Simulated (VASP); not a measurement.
# A VASP study of Fe2As (PBEsol): structure first, properties next

Aim: relax Fe2As, then compute properties on the relaxed cell. The steps: magnetic start: ferromagnetic, magnetic start: antiferromagnetic within the cell, magnetic start: antiferromagnetic, q = (0, 0, 1/2), magnetic start: antiferromagnetic, q = (1/2, 1/2, 1/2), magnetic start: antiferromagnetic, q = (1/2, 1/2, 0), the orders side by side, full relaxation (PBEsol), second relaxation, single point with fields (PBEsol), band structure (PBEsol), total and projected DOS (PBEsol), electric field gradients (PBEsol), independent-particle dielectric function (PBEsol) and band structure (PBEsol) with a changed input. A warning ahead: between some runs the electronic state changes, as is said there, so values from before and after such a change belong to different solutions. The start is a cell from a database of measured crystal structures.

Calculated with VASP 6.6.1; PBEsol, spin-polarised from a ferromagnetic start; plane waves and PAW (Fe, As), in the first sound run; inputs show where later runs differ.

The database entry behind the starting cell is an old determination (1935), so it need not match the best structure at ambient conditions.

## (1) The starting structure

The structure is tetragonal, space group P4/nmm (No. 129). Conventional cell: a = 3.627 Å, b = 3.627 Å, c = 5.973 Å, α = 90.00°, β = 90.00°, γ = 90.00°. Fe has 4 As at 2.41 Å and 8 Fe at 2.56 to 2.68 Å nearest. Nearest to Fe lie 5 As at 2.42 to 2.59 Å and 4 Fe at 2.68 Å. As has 9 Fe at 2.41 to 2.59 Å nearest. Farther neighbours are not listed.

## (2) Magnetic start: ferromagnetic

The properties of a magnet depend on its order, so a few collinear patterns are compared first on the cell as listed, beginning with all moments parallel. PBEsol restores the gradient expansion of exchange and is tuned for the cells of solids.

The input, INCAR:

```
SYSTEM = Fe2As
PREC = Accurate
ENCUT = 400
EDIFF = 1E-06
NELM = 100
ISMEAR = 1
SIGMA = 0.2
LREAL = .FALSE.
ALGO = Normal
GGA = PS
NBANDS = 37
ISPIN = 2
MAGMOM = 3 3 3 3 0 0
LASPH = .TRUE.
LMAXMIX = 4
LORBIT = 11
LWAVE = .FALSE.
LCHARG = .FALSE.
KPAR = 8
ISIF = 2
```

The input, POSCAR:

```
Fe2As
1.0
    3.6270000000      0.0000000000      0.0000000000
    0.0000000000      3.6270000000      0.0000000000
    0.0000000000      0.0000000000      5.9730000000
Fe As
4 2
Direct
    0.0000000000      0.0000000000      0.0000000000
    0.5000000000      0.5000000000      0.0000000000
    0.0000000000      0.5000000000      0.3300000000
    0.5000000000      0.0000000000      0.6700000000
    0.0000000000      0.5000000000      0.7350000000
    0.5000000000      0.0000000000      0.2650000000
```

The input, KPOINTS:

```
Automatic mesh
0
Gamma
6 6 4
0 0 0
```

PAW data sets: Fe and As (PBE family, release 64).

On the command line:

```bash
$ mpirun -np 8 vasp_std
```

Log:

```text
[banner, memory and clock lines left out]
running    8 mpi-ranks, on    1 nodes
 distrk:  each k-point on    1 cores,    8 groups
 distr:  one band on    1 cores,    1 groups

 POSCAR found type information on POSCAR FeAs
 POSCAR found :  2 types and       6 ions
|                                                                             |
|           W    W    AA    RRRRR   N    N  II  N    N   GGGG   !!!           |
|           W    W   A  A   R    R  NN   N  II  NN   N  G    G  !!!           |
|           W    W  A    A  R    R  N N  N  II  N N  N  G       !!!           |
|           W WW W  AAAAAA  RRRRR   N  N N  II  N  N N  G  GGG   !            |
|           WW  WW  A    A  R   R   N   NN  II  N   NN  G    G                |
|           W    W  A    A  R    R  N    N  II  N    N   GGGG   !!!           |
|                                                                             |
|     For optimal performance we recommend to set                             |
|       NCORE = 2 up to number-of-cores-per-socket                            |
|     NCORE specifies how many cores store one orbital (NPAR=cpu/NCORE).      |
|     This setting can greatly improve the performance of VASP for DFT.       |
|     The default, NCORE=1 might be grossly inefficient on modern             |
|     multi-core architectures or massively parallel machines. Do your        |
|     Unfortunately you need to use the default for GW and RPA                |
|     calculations (for HF NCORE is supported but not extensively tested      |
|     yet).                                                                   |
|                                                                             |

|                                                                             |
|               ----> ADVICE to this user running VASP <----                  |
|                                                                             |
|     You enforced a specific xc type in the INCAR file but a different       |
|     [... a line on the potential file left out ...]
|     I HOPE YOU KNOW WHAT YOU ARE DOING!                                     |
|                                                                             |

 LDA part: xc-table for (Slater+PW92), standard interpolation
 POSCAR, INCAR and KPOINTS ok, starting setup
 FFT: planning ... GRIDC
 FFT: planning ... GRID_SOFT
 FFT: planning ... GRID
 WAVECAR not read
 entering main loop
       N       E                     dE             d eps       ncg     rms          rms(c)
DAV:   1     0.280968520792E+03    0.28097E+03   -0.14784E+04  4480   0.107E+03
DAV:   2    -0.298117525840E+02   -0.31078E+03   -0.28844E+03  4455   0.277E+02
DAV:   3    -0.503194996889E+02   -0.20508E+02   -0.19056E+02  5034   0.898E+01
DAV:   4    -0.508514741613E+02   -0.53197E+00   -0.52859E+00  5261   0.144E+01
DAV:   5    -0.508601299150E+02   -0.86558E-02   -0.86539E-02  5133   0.157E+00    0.252E+01
DAV:   6    -0.646949928239E+02   -0.13835E+02   -0.55289E+01  5706   0.115E+02    0.602E+01
DAV:   7    -0.505591985024E+02    0.14136E+02   -0.58681E+01  5259   0.103E+02    0.266E+01
DAV:   8    -0.464731051612E+02    0.40861E+01   -0.95631E+00  5814   0.579E+01    0.102E+01
DAV:   9    -0.465776134018E+02   -0.10451E+00   -0.39513E+00  5942   0.233E+01    0.563E+00
DAV:  10    -0.464972242977E+02    0.80389E-01   -0.20956E-01  5933   0.784E+00    0.263E+00
DAV:  11    -0.464826821401E+02    0.14542E-01   -0.50059E-02  6512   0.271E+00    0.104E+00
DAV:  12    -0.464844954721E+02   -0.18133E-02   -0.22432E-02  6923   0.155E+00    0.656E-01
DAV:  13    -0.464846138284E+02   -0.11836E-03   -0.49322E-03  5265   0.931E-01    0.350E-01
DAV:  14    -0.464842832894E+02    0.33054E-03   -0.82053E-04  7500   0.331E-01    0.102E-01
DAV:  15    -0.464842862686E+02   -0.29792E-05   -0.17624E-04  5518   0.931E-02    0.431E-02
DAV:  16    -0.464842892917E+02   -0.30231E-05   -0.20616E-05  5549   0.556E-02    0.315E-02
DAV:  17    -0.464842893653E+02   -0.73613E-07   -0.28214E-06  4272   0.316E-02
   1 F= -.46484289E+02 E0= -.46482105E+02  d E =-.655349E-02  mag=     6.6798
```

Wall time 15 s (8 MPI ranks of Intel Xeon 6975P-C (Granite Rapids), shared host); peak memory 1.9 GiB.

Lines that name or quote the potential files are left out of all logs, and their timing lines are given in words.

Parts of OUTCAR (step 2):

```text
ion  position               nearest neighbor table
   1  0.000  0.000  0.000-   5 2.41   6 2.41   5 2.41   6 2.41   2 2.56   2 2.56   2 2.56   2 2.56
                             3 2.68   4 2.68   3 2.68   4 2.68
   2  0.500  0.500  0.000-   5 2.41   6 2.41   6 2.41   5 2.41   1 2.56   1 2.56   1 2.56   1 2.56
                             3 2.68   3 2.68   4 2.68   4 2.68
   3  0.000  0.500  0.330-   5 2.42   6 2.59   6 2.59   6 2.59   6 2.59   1 2.68   2 2.68   2 2.68
                             1 2.68
   4  0.500  0.000  0.670-   6 2.42   5 2.59   5 2.59   5 2.59   5 2.59   1 2.68   1 2.68   2 2.68
                             2 2.68
   5  0.000  0.500  0.735-   1 2.41   2 2.41   1 2.41   2 2.41   3 2.42   4 2.59   4 2.59   4 2.59
                             4 2.59
   6  0.500  0.000  0.265-   1 2.41   2 2.41   2 2.41   1 2.41   4 2.42   3 2.59   3 2.59   3 2.59
                             3 2.59

  LATTYP: Found a simple tetragonal cell.
 ALAT       =     3.6270000000
 C/A-ratio  =     1.6468155500

 Subroutine GETGRP returns: Found 16 space group operations
 (whereof  8 operations were pure point group operations)

The static configuration has the point symmetry D_2d.
 The point group associated with its full space group is D_4h.

 Found     30 irreducible k-points:

   k-points           NKPTS =     30   k-points in BZ     NKDIM =     30   number of bands    NBANDS=     37

   dimension x,y,z NGX =    24 NGY =   24 NGZ =   40
   dimension x,y,z NGXF=    48 NGYF=   48 NGZF=   80

   ENCUT  =  400.0 eV  29.40 Ry    5.42 a.u.   5.91  5.91  9.74*2*pi/ulx,y,z

   NELECT =      42.0000    total number of electrons

 k-points in reciprocal lattice and weights: Automatic mesh
   0.00000000  0.00000000  0.00000000       0.007
   0.16666667  0.00000000  0.00000000       0.028
   0.33333333  0.00000000  0.00000000       0.028
   0.50000000  0.00000000  0.00000000       0.014
   0.16666667  0.16666667  0.00000000       0.028
   0.33333333  0.16666667  0.00000000       0.056
   0.50000000  0.16666667  0.00000000       0.028
   0.33333333  0.33333333  0.00000000       0.028
   0.50000000  0.33333333  0.00000000       0.028
[...]
0.50000000  0.33333333  0.50000000       0.028
   0.50000000  0.50000000  0.50000000       0.007

 average (electrostatic) potential at core
       1 -42.1060       2 -42.1060       3 -42.3340       4 -42.3340       5 -48.0309
       6 -48.0309

 E-fermi :   6.8835

 spin component 1
 k-point     1 :       0.0000    0.0000    0.0000
  band No.  band energies     occupation
    ...
     20       5.5585      1.00000
     21       6.1769      1.00000
     22       6.2302      1.00002
     23       6.2302      1.00002
     24       6.4403      1.00375
     25       7.3783     -0.00130
     26       8.1884     -0.00000
     27       9.0858     -0.00000
     28       9.0858     -0.00000
     29       9.1013     -0.00000
    ...

 k-point     2 :       0.1667    0.0000    0.0000
  band No.  band energies     occupation
    ...
     20       5.6287      1.00000
     21       5.9599      1.00000
     22       6.1914      1.00001
     23       6.2493      1.00003
     24       6.3140      1.00021
     25       7.3348     -0.00320
     26       7.7818     -0.00000
     27       8.5189     -0.00000
     28       9.3596     -0.00000
     29      10.6689     -0.00000
    ...

 k-point     3 :       0.3333    0.0000    0.0000
  band No.  band energies     occupation
    ...
     20       5.6357      1.00000
     21       5.7798      1.00000
     22       6.0381      1.00000
     23       6.2073      1.00001
     24       6.2138      1.00001
     25       7.2182     -0.01971
     26       7.7084     -0.00000
     27       8.1270     -0.00000
     28       9.8480     -0.00000
     29      11.4045      0.00000
    ...

 k-point     4 :       0.5000    0.0000    0.0000
  band No.  band energies     occupation
    ...
     20       5.4748      1.00000
     21       5.6789      1.00000
     22       5.6789      1.00000
     23       6.3270      1.00030
     24       6.3270      1.00030
     25       7.1235     -0.03536
     26       7.1235     -0.03536
     27       9.4492     -0.00000
     28       9.4492     -0.00000
     29      11.6233      0.00000
    ...

 k-point     5 :       0.1667    0.1667    0.0000
  band No.  band energies     occupation
    ...
     20       5.7798      1.00000
     21       5.8886      1.00000
     22       5.8898      1.00000
     23       6.1007      1.00000
     24       6.2195      1.00001
     25       7.2563     -0.01209
     26       7.8223     -0.00000
     27       8.2720     -0.00000
     28       8.5458     -0.00000
     29      12.0222      0.00000
    ...

 k-point     6 :       0.3333    0.1667    0.0000
  band No.  band energies     occupation
    ...
     20       5.6565      1.00000
     21       5.9042      1.00000
     22       5.9495      1.00000
     23       6.0961      1.00000
     24       6.1782      1.00000
     25       7.2290     -0.01737
     26       7.4141     -0.00057
     27       7.7196     -0.00000
     28       8.3434     -0.00000
     29      11.6871      0.00000
    ...

  Total       -4.7398007     -4.7398007     -6.7098344      0.0000000     -0.0000000      0.0000000
  in kB      -96.6458123    -96.6458123   -136.8153279      0.0000000     -0.0000000      0.0000000
  external PRESSURE =    -110.0356509 kB  Pullay stress =       0.0000000 kB

  energy-cutoff  :      400.00
  volume of cell :       78.58
      direct lattice vectors                 reciprocal lattice vectors
     3.627000000  0.000000000  0.000000000     0.275709953  0.000000000  0.000000000
     0.000000000  3.627000000  0.000000000     0.000000000  0.275709953  0.000000000
     0.000000000  0.000000000  5.973000000     0.000000000  0.000000000  0.167420057

 POSITION                                       TOTAL-FORCE (eV/Angst)
 -----------------------------------------------------------------------------------
      0.00000      0.00000      0.00000         0.000000      0.000000     -0.000000
      1.81350      1.81350      0.00000        -0.000000      0.000000     -0.000000
      0.00000      1.81350      1.97109         0.000000      0.000000     -0.379066
      1.81350      0.00000      4.00191        -0.000000      0.000000      0.379066
      0.00000      1.81350      4.39015         0.000000      0.000000      0.195873
      1.81350      0.00000      1.58285        -0.000000      0.000000     -0.195873
 -----------------------------------------------------------------------------------
    total drift:                                0.000000     -0.000000     -0.000000

  FREE ENERGIE OF THE ION-ELECTRON SYSTEM (eV)
  ---------------------------------------------------
  free  energy   TOTEN  =       -46.4842893653 eV

  energy  without entropy=      -46.4777358718  energy(sigma->0) =      -46.48210487

 total charge
# of ion       s       p       d       tot
------------------------------------------
    1        0.417   0.561   6.460   7.438
    2        0.417   0.561   6.460   7.438
    3        0.359   0.395   6.304   7.058
    4        0.359   0.395   6.304   7.058
    5        1.181   1.556   0.116   2.853
    6        1.181   1.556   0.116   2.853
--------------------------------------------------
tot          3.915   5.024  25.760  34.699

 magnetization (x)
# of ion       s       p       d       tot
------------------------------------------
    1       -0.003  -0.008   1.062   1.051
    2       -0.003  -0.008   1.062   1.051
    3        0.017   0.006   2.346   2.370
    4        0.017   0.006   2.346   2.370
    5        0.007  -0.064  -0.003  -0.060
    6        0.007  -0.064  -0.003  -0.060
--------------------------------------------------
tot          0.043  -0.133   6.811   6.722

[... 6 further parts left out ...]
```

The k-mesh is coarse for a metal. The PAW data sets were made with PBE, which is usual practice but a small mismatch for other functionals. At this level the cell is under a tension of 11.0 GPa, so at these settings it is away from equilibrium.

Numbers from this step:

- SCF cycles: 17
- electrons: 42
- bands: 37
- irreducible k-points: 30
- symmetry operations: 16
- free energy (TOTEN): -46.48 eV
- energy at zero smearing: -46.48 eV
- Fermi energy: 6.883 eV
- pressure: -11.00 GPa
- moment of the cell, from the last line of the log: 6.680 μB
- metallic, judged on the points sampled: yes

Spin moment in the PAW sphere by atom:

```csv
atom,spin moment in the PAW sphere (μB)
Fe1,1.05
Fe2,1.05
Fe3,2.37
Fe4,2.37
As5,-0.06
As6,-0.06
```

Force by atom:

```csv
atom,x (eV/Å),y (eV/Å),z (eV/Å),size
Fe1,0.000,0.000,0.000,0.000
Fe2,0.000,0.000,0.000,0.000
Fe3,0.000,0.000,-0.379,0.379
Fe4,0.000,0.000,0.379,0.379
As5,0.000,0.000,0.196,0.196
As6,0.000,0.000,-0.196,0.196
```

The run ends ferromagnetic with a largest moment of 2.37 μB, and the mesh shows no gap.

[end of part 1 of 10]

[Lines on the potential files, build, host, timing and source positions are cut from VASP's logs without a mark.]

[Logs are printed without paths, hosts, clocks, repeated set-up lines and the standing remarks that a program may print on its own settings, such as how far it seeks lower states.]

[Hosts, paths, dates, database ids (printed as entryN), source tags and the programs' standing remarks are cut or masked in the printed files.]

[A measured line is paired with the nearest computed mode of its activity, which favours agreement.]

[In band tables of VASP the shares of atoms and orbitals are scaled to a sum of 1 inside the atoms' spheres.]
